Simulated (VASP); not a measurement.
# TiTc (P4/mmm) in VASP: single point with PBEsol

Aim: the single point of TiTc with PBEsol.

All numbers are computed with VASP 6.6.1; they aren't measurements. Logs are shortened: lines on timing, memory, paths and dates and some standing lists are left out, and cuts for length are marked.

### Step 1. The cell of the first run

It takes space group P4/mmm (No. 123, tetragonal). Conventional cell: a = 3.066 Å, b = 3.066 Å, c = 3.078 Å, α = 90.00°, β = 90.00°, γ = 90.00°. Tc (site symmetry 4/mmm) has 8 Ti at 2.66 Å and 6 Tc at 3.07 to 3.08 Å within 3.5 Å. Within 3.5 Å of Ti (site symmetry 4/mmm) lie 8 Tc at 2.66 Å and 6 Ti at 3.07 to 3.08 Å.

### Step 2. Single point, PBEsol

INCAR

```
SYSTEM = TiTc
PREC = Accurate
ENCUT = 500
EDIFF = 1E-6
ISMEAR = 1
SIGMA = 0.05
LREAL = .False.
LASPH = .True.
NELM = 120
ALGO = Normal
ISIF = 2
LWAVE = .False.
LCHARG = .False.
GGA = PS
NBANDS = 33
GGA_COMPAT = .False.
```

KPOINTS

```
regular mesh
0
Gamma
  5 5 5
  0 0 0
```

POSCAR

```
TiTc
1.0
    3.0775720992      0.0000000000      0.0000000000
    0.0000000000      4.3363691654      0.0000000000
    0.0000000000      0.0000000000      4.3363691654
Tc Ti
2 2
Direct
    0.0000000000      0.0000000000      0.0000000000
    0.0000000000      0.5000000000      0.5000000000
    0.5000000000      0.0000000000      0.5000000000
    0.5000000000      0.5000000000      0.0000000000
```

Potentials or basis: VASP PAW PBE potentials, release 64 (Tc_pv, Ti_sv).

Started as:

```
$ cat potpaw_PBE.64/Tc_pv/POTCAR potpaw_PBE.64/Ti_sv/POTCAR > POTCAR
$ mpirun -np 1 vasp_std > vasp.out
```

OUTCAR:

```text
SYSTEM = TiTc
   PREC = Accurate
   ENCUT = 500
   EDIFF = 1E-6
   ISMEAR = 1
   LREAL = .False.
   LASPH = .True.
   NELM = 120
   ISIF = 2
   GGA = PS

 ion  position               nearest neighbor table
   1  0.000  0.000  0.000-   3 2.66   4 2.66   3 2.66   4 2.66   3 2.66   4 2.66   3 2.66   4 2.66
                             2 3.07   2 3.07   2 3.07   2 3.07
   2  0.000  0.500  0.500-   3 2.66   4 2.66   4 2.66   3 2.66   3 2.66   4 2.66   4 2.66   3 2.66
                             1 3.07   1 3.07   1 3.07   1 3.07
   3  0.500  0.000  0.500-   1 2.66   2 2.66   1 2.66   2 2.66   1 2.66   2 2.66   1 2.66   2 2.66

   4  0.500  0.500  0.000-   1 2.66   2 2.66   2 2.66   1 2.66   1 2.66   2 2.66   2 2.66   1 2.66

  LATTYP: Found a simple tetragonal cell.
 ALAT       =     4.3363691654
 C/A-ratio  =     0.7097117385

  Lattice vectors:

 A1 = (   0.0000000000,   4.3363691654,   0.0000000000)
 A2 = (   0.0000000000,   0.0000000000,   4.3363691654)
 A3 = (   3.0775720992,   0.0000000000,   0.0000000000)

Analysis of symmetry for initial positions (statically):
=====================================================================
 Subroutine PRICEL returns following result:

  LATTYP: Found a simple tetragonal cell.
 ALAT       =     3.0662760426
 C/A-ratio  =     1.0036839660

  Lattice vectors:

 A1 = (   0.0000000000,   2.1681845827,  -2.1681845827)
 A2 = (   0.0000000000,   2.1681845827,   2.1681845827)
 A3 = (   3.0775720992,   0.0000000000,   0.0000000000)

   2 primitive cells build up your supercell.

 Routine SETGRP: Setting up the symmetry group for a
 simple tetragonal supercell.

 Subroutine GETGRP returns: Found 16 space group operations
 (whereof 16 operations were pure point group operations)
 out of a pool of 16 trial point group operations.

The static configuration has the point symmetry D_4h.

Analysis of symmetry for dynamics (positions and initial velocities):
=====================================================================
 Subroutine PRICEL returns following result:

  LATTYP: Found a simple tetragonal cell.
 ALAT       =     3.0662760426
 C/A-ratio  =     1.0036839660

  Lattice vectors:

 A1 = (   0.0000000000,   2.1681845827,  -2.1681845827)
 A2 = (   0.0000000000,   2.1681845827,   2.1681845827)
 A3 = (   3.0775720992,   0.0000000000,   0.0000000000)

   2 primitive cells build up your supercell.

 Routine SETGRP: Setting up the symmetry group for a
 simple tetragonal supercell.

 Subroutine GETGRP returns: Found 16 space group operations
 (whereof 16 operations were pure point group operations)
 out of a pool of 16 trial point group operations.

The dynamic configuration has the point symmetry D_4h.

 Subroutine INISYM returns: Found 16 space group operations
 (whereof 16 operations are pure point group operations),
 and found     2 'primitive' translations

----------------------------------------------------------------------------------------

                                     Primitive cell

  volume of cell :      28.9355

  direct lattice vectors                    reciprocal lattice vectors
     0.000000000  2.168184583 -2.168184583     0.000000000  0.230607672 -0.230607672
     0.000000000  2.168184583  2.168184583     0.000000000  0.230607672  0.230607672
     3.077572099  0.000000000  0.000000000     0.324931461  0.000000000  0.000000000

  length of vectors
     3.066276043  3.066276043  3.077572099     0.326128498  0.326128498  0.324931461

  position of ions in fractional coordinates (direct lattice)
     0.000000000  0.000000000  0.000000000
     0.500000000  0.500000000  0.500000000

  ion indices of the primitive-cell ions
   primitive index   ion index
                 1           1
                 2           3

----------------------------------------------------------------------------------------

 KPOINTS: regular mesh

Automatic generation of k-mesh.
 Grid dimensions read from file:
 generate k-points for:    5    5    5

 Generating k-lattice:

  Cartesian coordinates                     Fractional coordinates (reciprocal lattice)
     0.064986292  0.000000000  0.000000000     0.200000000  0.000000000  0.000000000
     0.000000000  0.046121534  0.000000000     0.000000000  0.200000000  0.000000000
     0.000000000  0.000000000  0.046121534     0.000000000  0.000000000  0.200000000

  Length of vectors
     0.064986292  0.046121534  0.046121534

  Shift w.r.t. Gamma in fractional coordinates (k-lattice)
     0.000000000  0.000000000  0.000000000

 Subroutine IBZKPT returns following result:
 ===========================================

 Found     18 irreducible k-points:

 Following reciprocal coordinates:
            Coordinates               Weight
  0.000000  0.000000  0.000000      1.000000
  0.200000  0.000000  0.000000      2.000000
  0.400000  0.000000  0.000000      2.000000
  0.000000  0.200000  0.000000      4.000000
  0.200000  0.200000  0.000000      8.000000
  0.400000  0.200000  0.000000      8.000000
[... 10 lines left out ...]
  0.200000  0.400000  0.400000      8.000000
  0.400000  0.400000  0.400000      8.000000
   k-points           NKPTS =     18   k-points in BZ     NKDIM =     18   number of bands    NBANDS=     33
   number of dos      NEDOS =    301   number of ions     NIONS =      4
   total plane-waves  NPLWV =  24576
   dimension x,y,z NGX =    24 NGY =   32 NGZ =   32
   dimension x,y,z NGXF=    48 NGYF=   64 NGZF=   64
   ions per type =               2   2
   NGX,Y,Z   is equivalent  to a cutoff of  12.96, 12.27, 12.27 a.u.
   NGXF,Y,Z  is equivalent  to a cutoff of  25.93, 24.54, 24.54 a.u.
 SYSTEM =  TiTc
   PREC   = accura    normal or accurate (medium, high low for compatibility)
   ISTART =      0    job   : 0-new  1-cont  2-samecut
   ICHARG =      2    charge: 1-file 2-atom 10-const
   ISPIN  =      1    spin polarized calculation?
   LNONCOLLINEAR =      F non collinear calculations
   LSORBIT =      F    spin-orbit coupling
   LASPH  =      T    aspherical Exc in radial PAW
   ENCUT  =  500.0 eV  36.75 Ry    6.06 a.u.   5.61  7.91  7.91*2*pi/ulx,y,z
   NELM   =    120;   NELMIN=  2; NELMDL= -5     # of ELM steps
   EDIFF  = 0.1E-05   stopping-criterion for ELM
   LREAL  =      F    real-space projection
   EDIFFG = 0.1E-04   stopping-criterion for IOM
   NSW    =      0    number of steps for IOM
   IBRION =     -1    ionic relax: 0-MD 1-quasi-New 2-CG
   NFREE  =      0    steps in history (QN), initial steepest desc. (CG)
   ISIF   =      2    stress and relaxation
   ISYM   =      2    0-nonsym 1-usesym 2-fastsym
   POTIM  = 0.5000    time-step for ionic-motion
   TEBEG  =    0.0;   TEEND  =   0.0 temperature during run
   PSTRESS=    0.0 pullay stress
   NELECT =      50.0000    total number of electrons
   NUPDOWN=      -1.0000    fix difference up-down
   EMIN   =  10.00;   EMAX   =-10.00  energy-range for DOS
   EFERMI =   0.00;   METHOD = LEGACY
   ISMEAR =     1;   SIGMA  =   0.05  broadening in eV -4-tet -1-fermi 0-gaus
   EFERMI_NEDOS =   21; number of points for ismear=-14 and -15
   IALGO  =     38    algorithm
   IMIX   =      4    mixing-type and parameters
     AMIX     =   0.40;   BMIX     =  1.00
     AMIX_MAG =   1.60;   BMIX_MAG =  1.00
  volume/ion in A,a.u.               =      14.47        97.63
  Fermi-wavevector in a.u.,A,eV,Ry     =   1.559234  2.946525 33.078623  2.431210
  Thomas-Fermi vector in A             =   2.662622
   LORBIT       =      0    0 simple, 1 ext, 2 COOP (PROOUT), +10 PAW based schemes
   GGA     = PS    functional components
   LHFCALC =     F    Hartree Fock is set to
   AEXX    =    0.0000 exact exchange contribution
   IVDW    =     0    specifies the selected vdW correction
   LEPSILON=     F    determine dielectric tensor
   LRPA    =     F    only Hartree local field effects (RPA)
 non-spin polarized calculation
 Methfessel and Paxton  Order N= 1 SIGMA  =   0.05
  energy-cutoff  :      500.00
  volume of cell :       57.87
 maximum number of plane-waves:      1479
 NGX is ok and might be reduce to    24
   NGX = 11   NGY = 15   NGZ = 15

 number of electron      50.0000026 magnetization

 Free energy of the ion-electron system (eV)
  ---------------------------------------------------
  ext. energy  EPLUGINS =         0.00000000
  ---------------------------------------------------
  free energy    TOTEN  =       -41.07477544 eV

  energy without entropy =      -41.07273035  energy(sigma->0) =      -41.07409374

 E-fermi :  10.8579     XC(G=0): -13.2154

 val. band max:       10.8520966104   @ k =   0.4000   0.4000   0.2000
 cond. band min:      10.8677726194   @ k =   0.2000   0.2000   0.0000
 fundamental gap:      0.0156760090
 Fermi energy:        10.8578549720

 k-point     1 :       0.0000    0.0000    0.0000
  band No.  band energies     occupation
      1     -45.0945      2.00000
      2     -45.0497      2.00000
      3     -27.3640      2.00000
      4     -27.3640      2.00000
      5     -27.1472      2.00000
      6     -27.1311      2.00000
[... 25 lines left out ...]
     32      14.5922      0.00000
     33      15.3343      0.00000

 k-point     2 :       0.2000    0.0000    0.0000
  band No.  band energies     occupation
      1     -45.0884      2.00000
      2     -45.0421      2.00000
      3     -27.3409      2.00000
      4     -27.3409      2.00000
      5     -27.2137      2.00000
      6     -27.1594      2.00000
[... 25 lines left out ...]
     32      14.0399      0.00000
     33      14.0676      0.00000
[... 538 lines left out ...]
     32      13.8761      0.00000
     33      14.2318      0.00000

 k-point    18 :       0.4000    0.4000    0.4000
  band No.  band energies     occupation
      1     -45.0555      2.00000
      2     -45.0509      2.00000
      3     -27.3566      2.00000
      4     -27.3473      2.00000
      5     -27.3404      2.00000
      6     -27.3337      2.00000
[... 25 lines left out ...]
     32      13.8367      0.00000
     33      14.7181      0.00000

------------------------ aborting loop because EDIFF is reached ----------------------------------------

  FORCE on cell =-STRESS in cart. coord.  units (eV):
  Direction    XX          YY          ZZ          XY          YZ          ZX
  --------------------------------------------------------------------------------------
  -------------------------------------------------------------------------------------
  Total       -0.1424973     -0.1022295     -0.1022295     -0.0000000      0.0000000      0.0000000
  in kB       -3.9450868     -2.8302592     -2.8302592     -0.0000000      0.0000000      0.0000000
  external PRESSURE =      -3.2018684 kB  Pullay stress =       0.0000000 kB

 VOLUME and BASIS-vectors are now :
 -----------------------------------------------------------------------------
  energy-cutoff  :      500.00
  volume of cell :       57.87
      direct lattice vectors                 reciprocal lattice vectors
     3.077572099  0.000000000  0.000000000     0.324931461  0.000000000  0.000000000
     0.000000000  4.336369165  0.000000000     0.000000000  0.230607672  0.000000000
     0.000000000  0.000000000  4.336369165     0.000000000  0.000000000  0.230607672

 POSITION                                       TOTAL-FORCE (eV/Angst)
 -----------------------------------------------------------------------------------
      0.00000      0.00000      0.00000        -0.000000      0.000000      0.000000
      0.00000      2.16818      2.16818        -0.000000     -0.000000      0.000000
      1.53879      0.00000      2.16818         0.000000      0.000000     -0.000000
      1.53879      2.16818      0.00000         0.000000      0.000000      0.000000
 -----------------------------------------------------------------------------------
    total drift:                                0.000000     -0.000000     -0.000000

  FREE ENERGIE OF THE ION-ELECTRON SYSTEM (eV)
  ---------------------------------------------------
  free  energy   TOTEN  =       -41.0747754355 eV

  energy  without entropy=      -41.0727303485  energy(sigma->0) =      -41.07409374
```

Run time: 28 s. Hardware: 1 thread of Intel Xeon 8481C, shared host; peak memory 0.18 GiB.

What came out:

| Item | Value |
| --- | --- |
| Free energy | -41.0748 eV |
| Pressure | -0.3 GPa |
| Band gap on the k mesh | zero (bands 25 and 26 overlap by 2.80 eV) |

Stress tensor (GPa, compression positive):
```
-0.39  0.00  0.00
 0.00 -0.28  0.00
 0.00  0.00 -0.28
```

Caveat: the k points lie up to 0.41 Å⁻¹ apart, too coarse for converged energies and pressures of a metal; the PAW data sets were made with another functional, which shifts forces and pressure a little.
